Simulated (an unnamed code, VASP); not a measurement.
# Zn2Re (Zn-Re-Zn stack, (100) layers): VASP beside the unnamed code

One calculation is typed for both programs; each brings its own data sets. How far apart do they land? The cell is taken from a series of runs on this material, whose earlier steps may have relaxed, scaled, displaced or heated it; both programs get it as it stands.

Calculated with the unnamed code; plane waves, with VASP 6.6.1 beside it; PBE.

## 1. The structure

The cell holds 3 atoms: 2 Zn and 1 Re. Cell: a = 2.583 Å, b = 2.583 Å, c = 31.578 Å, α = 90.0°, β = 90.0°, γ = 90.0°. It derives from Zn2Re. Vacuum lies along c.

## 2. The unnamed code: zone-centre phonons, PBE

The unnamed code runs on its default PAW (the set named soft_2) files.

Second derivatives magnify differences that forces hide, and they need a tight electronic threshold.

input.yaml reads:

```yaml
crystal:
  lattice:
    - [2.5829743333, 0.0, 0.0]
    - [0.0, 2.5829743333, 0.0]
    - [0.0, 0.0, 31.577680479]
  atoms:
    - { symbol: Zn, position: [0.0, 0.0, 0.1678969209] }
    - { symbol: Re, position: [0.5, 0.5, 0.2357494245] }
    - { symbol: Zn, position: [0.0, 0.0, 0.3036019281] }
  periodic: [true, true, false]
kpoints:
  mp_grid: { grid: [6, 6, 1] }
hamiltonian:
  xc: pbe
scf:
  occupations: { method: methfessel_paxton, width: 0.2 }
output:
  eigenvalues: true
phonons:
  method: dfpt
  qmesh: [2, 2, 1]
  temperatures: { t_max: 1000, t_step: 50 }
  qpath:
    path: [[0.0, 0.0, 0.0], [0.0, 0.5, 0.0], [0.5, 0.5, 0.0], [0.0, 0.0, 0.0]]
    npoints: 10
```

Launch:

```sh
> dft run input.yaml --threads 8 --pin off --max-ram 16384MiB --backend cpu --events-out ev --progress --plain --runs-dir out
```

Numbers of over 12 decimals in the logs are rounded to 6 here.

Output:

```text
Warning: crystal.symmetry: narrowed to the stabiliser of the run's FFT grids — unitary ops 16 → 8. A phonons.method: dfpt run fills in the rows of the dynamical matrix that it does not solve by its symmetry operations, which is exact only for operations that map its FFT grids onto themselves: filled in by any other, the frequencies could depend on the order in which like atoms are typed, or, by more than the grids' own error, on where the crystal sits among the grids' points. Excluded: 8 operations. The run can therefore solve more perturbations, solve them on more k-points, or both, and cost more. [rest of the remark cut]
Engine: dft, aarch64-unknown-linux-gnu
Pseudopotentials: kind: paw
Pseudopotential: Zn, paw, valence charge 12, recommended cutoff 420 eV (normal), Zn.paw
Pseudopotential: Re, paw, valence charge 15, recommended cutoff 420 eV (normal), Re.paw
Functional definition: PBE
  parameter kappa = 0.804
  parameter beta = 0.066725
  exchange = pbe_x(kappa = kappa, mu = beta*pi^2/3)
  correlation = pbe_c(beta = beta)
Crystal: 3 atoms, lattice volume = 210.679 Å³
Basis set: ecut = 420 eV, 4149 PW (Γ), exchange–correlation on 36×36×432 points (8 copies of the dense FFT grid, shifted against one another)
Bands: 24, of which v1, the nominal top of the filled ones, is band 20 counted from 1 (19 counted from 0)
Symmetry: 16 space group operations
k-points: 10 of 36 (irreducible under 8 space group operations)
Non-local potential: Zn, projectors of the file, l = 0: 2, l = 1: 2, l = 2: 3, l = 3: 1
Non-local potential: Re, projectors of the file, l = 0: 3, l = 1: 2, l = 2: 2, l = 3: 1
PAW form: soft (Blöchl's): semilocal exchange-correlation on the pseudo side does not see the compensation charge
PAW one-centre angular grid: Zn, 590 points (default); XC on 64 Gauss nodes
PAW one-centre angular grid: Re, 590 points (default); XC on 64 Gauss nodes
Initial density: superposition of atomic densities (neutral atoms: chi_scale 0, normalization atom), corrected by the library's trained network
Initial wavefunctions: pseudopotential atomic-orbital guess
Functional: x = pbe(κ = 0.804, μ = 0.219515), c = pbe(β = 0.066725)
SCF iter   1: F=—  HF=-17504.365942 eV  |F-HF|=—  |Δ(HF+E_count)|=         —  Δρ=6.39e-3  dr2=1.15e-1  ethr=1.77e-3  ⟨swp⟩=15.3  Hψ=2182  notcnv=0
preconditioner: auto → LDOS  [metal: Δε(μ)=0.022 eV  Ē_g=8.565 eV  σ=0.200 eV  W_gap=0.09  n_scr=20 (ndim 8)  ℏωp=14.2 eV  f_vac=0.733  D(μ)=5.05/eV (n_scr^D=20)  β→1.0]
SCF iter   2: F=—  HF=-17504.349018 eV  |F-HF|=—  |Δ(HF+E_count)|=   1.69e-2  S|Δr|=    0.00e0  Δρ=3.76e-3  dr2=2.34e-2  ethr=2.94e-4  ⟨swp⟩=3.1  Hψ=650  notcnv=0
SCF iter   3: F=—  HF=-17504.345967 eV  |F-HF|=—  |Δ(HF+E_count)|=   3.05e-3  S|Δr|=    0.00e0  Δρ=1.65e-3  dr2=6.27e-3  ethr=6.01e-5  ⟨swp⟩=3.3  Hψ=585  notcnv=0
SCF iter   4: F=—  HF=-17504.344919 eV  |F-HF|=—  |Δ(HF+E_count)|=   1.05e-3  S|Δr|=    0.00e0  Δρ=6.52e-4  dr2=1.70e-3  ethr=1.61e-5  ⟨swp⟩=3.1  Hψ=559  notcnv=0
SCF iter   5: F=—  HF=-17504.344816 eV  |F-HF|=—  |Δ(HF+E_count)|=   1.03e-4  S|Δr|=    0.00e0  Δρ=2.46e-4  dr2=1.24e-4  ethr=4.36e-6  ⟨swp⟩=3.1  Hψ=498  notcnv=0
SCF iter   6: F=—  HF=-17504.344875 eV  |F-HF|=—  |Δ(HF+E_count)|=   5.88e-5  S|Δr|=    0.00e0  Δρ=5.68e-5  dr2=2.20e-5  ethr=3.18e-7  ⟨swp⟩=3.6  Hψ=632  notcnv=0
SCF iter   7: F=—  HF=-17504.344880 eV  |F-HF|=—  |Δ(HF+E_count)|=   5.08e-6  S|Δr|=    0.00e0  Δρ=2.48e-5  dr2=3.81e-6  ethr=5.65e-8  ⟨swp⟩=3.0  Hψ=488  notcnv=0
SCF iter   8: F=—  HF=-17504.344978 eV  |F-HF|=—  |Δ(HF+E_count)|=   9.83e-5  S|Δr|=    0.00e0  Δρ=1.58e-5  dr2=6.93e-7  ethr=9.76e-9  ⟨swp⟩=1.9  Hψ=374  notcnv=0
SCF iter   9: F=—  HF=-17504.344979 eV  |F-HF|=—  |Δ(HF+E_count)|=   8.88e-7  S|Δr|=    0.00e0  Δρ=8.06e-6  dr2=1.18e-7  ethr=1.78e-9  ⟨swp⟩=3.3  Hψ=532  notcnv=0
SCF iter  10: F=—  HF=-17504.344979 eV  |F-HF|=—  |Δ(HF+E_count)|=   1.73e-8  S|Δr|=    0.00e0  Δρ=5.03e-7  dr2=7.73e-10  ethr=3.02e-10  ⟨swp⟩=2.6  Hψ=478  notcnv=0
SCF iter  11: F=—  HF=-17504.344979 eV  |F-HF|=—  |Δ(HF+E_count)|=   4.83e-9  S|Δr|=    0.00e0  Δρ=1.39e-7  dr2=1.05e-10  ethr=1.98e-12  ⟨swp⟩=4.0  Hψ=679  notcnv=0
SCF iter  12: F=-17504.344979 eV  HF=-17504.344979 eV  |F-HF|=5.09e-11  |Δ(HF+E_count)|=  7.24e-10  S|Δr|=    0.00e0  Δρ=5.16e-8  dr2=7.22e-12  ethr=1.00e-12  ⟨swp⟩=12.4  Hψ=2204  notcnv=0
SCF 1 converged in 12 iterations: F = -17504.344979 eV  dr2 = 7.22e-12
  greatest PAW one-centre occupation: 1.000 electrons in one spin orbital (limit 2), on the Re atom at site 1 (counted from 0), in its partial waves of l = 0
phonons: the bands overlap, so this run is a metal and interpolates without the dipole-dipole term. If the crystal is really an insulator or semiconductor, its LO-TO splitting is missing
NSCF: frozen V_eff on 10 k-points
WARN: eigensolver did not converge (k=0): 1 band(s) unlocked after 2 eigensolves, warm-restarted (20 sweeps on the last) at ethr=1.34e-12 eV (storage-precision floor; scheduled 1.00e-12 eV) (lowest unlocked band 23, counted from 0; max residual 1.07e-4 eV among the unlocked bands, 1.07e-4 eV over every band; other slots of this pass that fall short are told together in one closing line; warning suppressed until the next SCF loop or pass starts)
WARN: eigensolver did not converge in 4 slots of this pass, the one above among them; of largest residual over every band (k=7): 1 band(s) unlocked (lowest unlocked band 23, counted from 0; max residual 7.72e-4 eV among the unlocked bands, 7.72e-4 eV over every band); of lowest unlocked band (k=0): band 23
NSCF: frozen V_eff on 16 k-points
DFPT response loops at q = (0, 0, 0) (fractional): preconditioner auto → none (partly filled bands, converged f_vac=0.734); β = 0.50; Broyden in place of MSR1
NSCF: frozen V_eff on 32 k-points
DFPT response loops at q = (0, -0.5, 0) (fractional): mixed as the last ones told, above
NSCF: frozen V_eff on 32 k-points
DFPT response loops at q = (-0.5, -0.5, 0) (fractional): mixed as the last ones told, above
SCF converged after 12 iterations
Stability not checked: this state was not tested for a lower state beside it, because cold or Methfessel-Paxton smearing, or corrected tetrahedra, fill the levels in a way that the test cannot read (fill_not_monotonic; see scf.lower_state_search)
Free energy (F): -17504.344979 eV
Harris-Foulkes:  -17504.344979 eV  (|F-HF|=5.09e-11)
Internal energy: -17504.320068 eV  (E = F + TS)
E sigma→0 (E₀):  -17504.338751 eV
Entropy (-TS):   -0.024911 eV (-8.304 meV/atom)
Fermi energy:    -4.452656 eV
Step filling:    the computed levels leave a gap of 0.0334 eV = 0.2 smearing widths at the electron count; against every level under it full and every level over it empty, smearing changes F+E_penalty+E_count by -18.168 meV and its σ→0 estimate by -11.940 meV
--- Per-component energies (eV) ---
  E_band       = -779.907596
  E_kinetic    = 801.708314
  E_local      = -125605.662180  (includes V_loc(G=0)·N_el)
  E_nonlocal   = 1273.136363
  E_hartree    = 62043.067929
  E_xc         = -677.284512
  E_vxc        = -406.577681  (∫ρ·V_xc dr)
  E_paw        = -12309.950411  (= ΣΔE_a)
  E_vpaw       = -928.647870  (= ΣTr[D̂ρ^β])
  E_aug_tail   = -0.000835  (compensation charges beyond the density's cutoff)
  E_ewald      = 56970.665264
  E_smearing   = -0.024911  (= −TS)
  E_closure    = -0.000000  (closes the sum)
  Σ components = -17504.344979   (vs F -17504.344979, Δ=0.00e0)
--- Band table (eV; the first three rows and the last of 10) ---
  k-point 0: bands = [... 16 lower, -9.9632, -9.7873, -6.3663, -5.3742, -3.3857, -3.3857, -1.2640, -0.6254]
  k-point 1: bands = [... 16 lower, -9.6475, -8.7266, -6.0581, -5.7676, -3.2202, -2.9906, -2.3768, -0.0597]
  k-point 2: bands = [... 16 lower, -8.9930, -6.9525, -6.2143, -4.4128, -4.0722, -2.8750, -2.0292, -0.5310]
  k-point 9: bands = [... 16 lower, -7.7546, -4.5463, -2.6208, -2.6208, -0.3308, 0.0334, 0.0334, 1.3118]
--- Phonons (Γ-DFPT): 6 representative perturbations + reference (Σ response iterations 29) ---
  ASR residual: 1.599e-4 → 0.000e0 eV/Å²; symmetrization residual: 1.116e-5 eV/Å²
  The last average, over the group as it would stand without the narrowing to the FFT grids, took up to 2.418e-6 eV/Å² of the zone centre's force constants
  ASR residual per site (eV/Å²): 4.19e-5 1.60e-4 4.19e-5
  Γ frequencies (cm⁻¹): 0.00 0.00 0.00 74.03 74.03 81.83 81.83 118.52 157.40
--- Phonons (arbitrary-q DFPT): 3 irreducible q on the 2×2×1 mesh ---
  q = [0.0000, 0.0000, 0.0000] (star 1, of the zone-centre solve; hermiticity 3.19e-6, symmetrization 5.13e-12, taken by the last average 3.46e-7): -0.00 -0.00 0.00 74.03 74.03 81.83 81.83 118.52 157.40
  q = [0.0000, -0.5000, 0.0000] (star 2, 9 solved perturbations on 16 of 36 k-point pairs; hermiticity 6.49e-7, symmetrization 1.81e-10, taken by the last average 3.90e-7): -197.78 -193.98 -111.18 5.44 47.01 116.88 150.31 179.61 209.06
  q = [-0.5000, -0.5000, 0.0000] (star 1, 6 solved perturbations in 78 linear systems a pass and spin channel, the states on 16 of 36 k-point pairs; hermiticity 1.86e-7, symmetrization 1.93e-10, taken by the last average 3.15e-7): -306.21 -112.84 -112.84 113.26 117.66 183.03 183.03 190.39 190.39
  sum rule: each row above includes the acoustic sum rule's correction from the zone centre's row sums; it moved no ω² by more than (0.48 cm⁻¹)²
  mesh force constants: q→R imaginary residual 5.36e-18; ASR residual 1.599e-4 → 0.000e0 eV/Å²; symmetrization residual 5.329e-15 eV/Å²
  interpolated dispersion: 31 rows × 9 modes
  density of states and harmonic sums: on the 24×24×1 q-mesh, interpolated from the force constants of a 2×2×1 supercell (no non-analytic term)
  largest difference from the sums on the solved wave vectors: F 1.36e-1 eV, S 1.36e-4 and C_V 2.85e-5 eV/K
  zero-point energy: 0.048876 eV/cell   skipped modes (ω ≤ 0): 273, of them read as no rigid motion or as one in doubt: 270 (2.995e0 modes/cell left out, lowest -306.21 cm⁻¹)   left out of the sums: 3.33e-1 of the cell's modes: C_V's classical limit lies that fraction below 3 k_B per atom; for a crystal, a wire or a layer, F and S can be off by more, and a phonons.interpolated_qmesh denser along its periods is the remedy for the sampling
```

Wall time 25 s (8 threads of Arm Neoverse V2, shared host); peak memory 0.96 GiB.

(Part 1 of 2 ends here.)

[Lines on the potential files, build, host, timing and source positions are cut from VASP's logs without a mark.]

[Logs are printed without paths, hosts, clocks, repeated set-up lines and the standing remarks that a program may print on its own settings, such as how far it seeks lower states.]

[Hosts, paths, dates, database ids (printed as entryN), source tags and the programs' standing remarks are cut or masked in the printed files.]

[VASP runs that did not converge can be left out without a line of their own.]
